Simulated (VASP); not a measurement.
Input of a VASP 6.6.1 run:

Contents of INCAR:

```
PREC = Accurate
ENCUT = 520
EDIFF = 1E-6
ISMEAR = 0
SIGMA = 0.1
LREAL = False
LASPH = True
NELM = 100
ALGO = Normal
ISIF = 2
LWAVE = False
LCHARG = False
LDIPOL = True
IDIPOL = 3
DIPOL = 0.5 0.5 0.471
GGA = PE
IVDW = 12
NBANDS = 29
```

File KPOINTS:

```
regular mesh
0
Gamma
  9 9 1
```

Contents of POSCAR:

```
Nb2CS2
1.0
    3.2015800873      0.0000000000      0.0000000000
   -1.6007900436      2.7726496878      0.0000000000
    0.0000000000      0.0000000000     36.0621652392
Nb C S
2 1 2
Direct
    0.3333333333      0.6666666667      0.5057774595
    0.6666666667      0.3333333333      0.4370389181
    0.0000000000      0.0000000000      0.4714081888
    0.0000000000      0.0000000000      0.5519647815
    0.0000000000      0.0000000000      0.3908515961
```

Potentials or basis: VASP PAW PBE potentials, release 64 (Nb_sv, C, S).

Run with:

```console
$ cat potpaw_PBE.64/Nb_sv/POTCAR potpaw_PBE.64/C/POTCAR potpaw_PBE.64/S/POTCAR > POTCAR
$ mpirun -np 1 vasp_std > vasp.out
```

Q: What does it give for the largest force?

A: 0.045 eV/Å.

Q: Predict the band gap on the k mesh.

A: None (metal or under the smearing width).

Q: Estimate the dispersion energy per atom.

A: -0.379 eV.

Forces in eV/Å, atoms in the order of the input:
```
Nb   0.000  0.000  0.012
Nb   0.000  0.000 -0.012
C    0.000  0.000  0.000
S    0.000  0.000 -0.045
S    0.000  0.000  0.045
```

The PBE+D3(BJ) single point behind this (5 atoms in its input) took 2.7 min of wall time on one MPI rank of Intel Xeon Platinum 8559C (Emerald Rapids). The host was shared with other jobs.
